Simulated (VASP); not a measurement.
Data:

```
CELL_PARAMETERS angstrom
     -2.17260     2.17260     2.17260
      2.17260    -2.17260     2.17260
      2.17260     2.17260    -2.17260
ATOMIC_POSITIONS crystal
  Na 0.00000 0.00000 0.00000
```

Level of theory: PBE GGA, VASP's PBE PAW potentials (set 64) (plane waves; VASP). Numerical set-up: 400 eV cut-off, 9×9×9 Γ-centred mesh, first-order Methfessel-Paxton smearing of 0.10 eV, potentials Na_pv.

Energy and stress use the plane-wave basis of the starting cell.

The ions, cell shape and volume are relaxed. Give the cell that the relaxation ends in.

```
CELL_PARAMETERS angstrom
     -2.08179     2.08179     2.08179
      2.08179    -2.08179     2.08179
      2.08179     2.08179    -2.08179
ATOMIC_POSITIONS crystal
  Na 0.00000 0.00000 0.00000
```
Space group Im-3m (229), at a tolerance of 0.03 Å.

How do energy and volume change from the first to the last step?

The energy (σ→0) changes by -13.8 meV/atom and the volume by -12.0 %, in 3 ionic steps.

The compound is Na in the bcc structure. This run relaxes it. Symmetry was kept, so distortions that lower it aren't found.
